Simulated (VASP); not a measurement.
Calculation: r2SCAN meta-GGA, VASP's PBE PAW potentials (set 64) (plane waves; VASP).

The input files of a VASP run:

### POSCAR
```
Pt(100) slab
1
    2.7879243148     0.0000000000     0.0000000000
    0.0000000000     2.7879243148     0.0000000000
    0.0000000000     0.0000000000    26.9150972921
Pt
6
Direct
  1.0000000000   0.5000000000   0.3184885024
  0.5000000000   0.0000000000   0.3901218289
  1.0000000000   0.5000000000   0.4632953612
  0.5000000000   0.0000000000   0.5367046388
  0.0000000000   0.5000000000   0.6098781711
  0.5000000000   0.0000000000   0.6815114976
```

File KPOINTS:
```
kpoints
0
G
 10 10 1
0 0 0
```

**INCAR**
```
! general
SYSTEM  = Pt(100) slab
PREC    = Normal
ENCUT   = 400   ! plane-wave cut-off (eV)
LREAL   = F   ! projection in real space or not
LASPH   = T   ! aspherical one-centre terms

! electronic loop
EDIFF   = 1E-6   ! SCF stop (eV)
NELM    = 100   ! most electronic steps
NELMIN  = 4
ALGO    = Normal
LMAXMIX = 6   ! l cut-off of mixed one-centre charges
LMIXTAU = T

! smearing
ISMEAR  = 1   ! Methfessel-Paxton
SIGMA   = 0.1   ! width (eV)

! functional
METAGGA = R2SCAN

! output
LWAVE   = F
LCHARG  = F
LORBIT  = 11
LVHAR   = T

! other
LDIPOL  = T
IDIPOL  = 3
DIPOL   = 0.5 0.5 0.5
```

POTCAR, in this order: Pt (PBE.64 set). Program: vasp_std. Read from the step before: WAVECAR.

The resulting files:

### OSZICAR
```
       N       E                     dE             d eps       ncg     rms          rms(c)
DAV:   1    -0.307001028601E+03   -0.30700E+03   -0.12287E-04  1644   0.700E-02    0.643E-02
DAV:   2    -0.307002076109E+03   -0.10475E-02   -0.54640E-03  1808   0.452E-01    0.412E-01
DAV:   3    -0.307000995475E+03    0.10806E-02   -0.41324E-03  1908   0.393E-01    0.663E-03
DAV:   4    -0.307000990216E+03    0.52596E-05   -0.41451E-05  1616   0.366E-02    0.117E-02
DAV:   5    -0.307000997547E+03   -0.73316E-05   -0.28215E-06  1128   0.135E-02    0.624E-03
DAV:   6    -0.307000998448E+03   -0.90033E-06   -0.71772E-07   852   0.574E-03
   1 F= -.30700100E+03 E0= -.30699912E+03  d E =-.564414E-02
```

OUTCAR:
```
------------------------ aborting loop because EDIFF is reached ----------------------------------------
  FORCE on cell =-STRESS in cart. coord.  units (eV):
  Direction    XX          YY          ZZ          XY          YZ          ZX
  --------------------------------------------------------------------------------------
  Total       -3.7311167     -3.7311167     -0.4132435      0.0000000     -0.0000000      0.0000000
  in kB      -28.5753460    -28.5753460     -3.1648909      0.0000000     -0.0000000      0.0000000
  external PRESSURE =     -20.1051943 kB  Pullay stress =       0.0000000 kB
  volume of cell :      209.20
      direct lattice vectors                 reciprocal lattice vectors
     2.787924315  0.000000000  0.000000000     0.358689795  0.000000000  0.000000000
     0.000000000  2.787924315  0.000000000     0.000000000  0.358689795  0.000000000
     0.000000000  0.000000000 26.915097292     0.000000000  0.000000000  0.037153869
 POSITION                                       TOTAL-FORCE (eV/Angst)
 -----------------------------------------------------------------------------------
      0.00000      1.39396      8.57215        -0.000000     -0.000000      0.037211
      1.39396      0.00000     10.50017        -0.000000      0.000000     -0.006996
      0.00000      1.39396     12.46964        -0.000000      0.000000      0.000873
      1.39396      0.00000     14.44546         0.000000      0.000000     -0.000873
      0.00000      1.39396     16.41493        -0.000000     -0.000000      0.006996
      1.39396      0.00000     18.34295        -0.000000      0.000000     -0.037211
 -----------------------------------------------------------------------------------
    total drift:                                0.000000      0.000000      0.000000
  FREE ENERGIE OF THE ION-ELECTRON SYSTEM (eV)
  ---------------------------------------------------
  free  energy   TOTEN  =      -307.0009984476 eV

  energy  without entropy=     -306.9953543067  energy(sigma->0) =     -306.99911707

 total charge

# of ion       s       p       d       tot
------------------------------------------
    1        0.621   0.398   8.060   9.078
    2        0.625   0.583   8.042   9.250
    3        0.627   0.579   8.048   9.255
    4        0.627   0.579   8.048   9.255
    5        0.625   0.583   8.042   9.250
    6        0.621   0.398   8.060   9.078
--------------------------------------------------
tot          3.747   3.119  48.300  55.166
```
(Selected blocks of OUTCAR.)

This is a static run at fixed geometry. Its electronic loop converged, but the atoms are not fully relaxed: forces of up to 0.037 eV/Å remain on the outer layers.

The cell is a thin slab with vacuum, built from Pt (fcc): (100) face, kept as the unreconstructed (1×1) surface.
